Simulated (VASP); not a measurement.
Input:

```xyz
4
Lattice="1.8600 -3.2216 0.0000 1.8600 3.2216 0.0000 0.0000 0.0000 5.7000" Properties=species:S:1:pos:R:3 pbc="T T T"
Mn     0.0000     0.0000     2.8500
Mn     0.0000     0.0000     0.0000
As     1.8600     1.0739     1.4250
As     1.8600    -1.0739     4.2750
```
Starting moments (μB, in the order of the record's atoms Mn Mn As As): 3.6 3.6 0.0 0.0.

These are PBE GGA, VASP's PBE PAW potentials (set 64) (plane waves; VASP) values and carry that method's errors. Run with 400 eV cut-off, 5×5×3 Γ-centred mesh, first-order Methfessel-Paxton smearing of 0.10 eV, potentials Mn_pv As.

The moments were started parallel, and other spin orders were not tried in this run.

**Question.** Give the stress tensor in GPa (positive for a compressed cell).

**Answer.** 
```
-2.41   0.00   0.00
 0.00  -2.41   0.00
 0.00   0.00  -5.53
```
The pressure is its mean diagonal, -3.45 GPa.

The compound is MnAs in the NiAs type structure. The cell was not relaxed at this level. The k-mesh is coarse (spacing up to 0.39 per Å, 2π included), so the numbers may not be converged in it. The run is one of a series of settings (KPOINTS 5×5×3 Γ-centred mesh against the base run), some of them coarse on purpose.
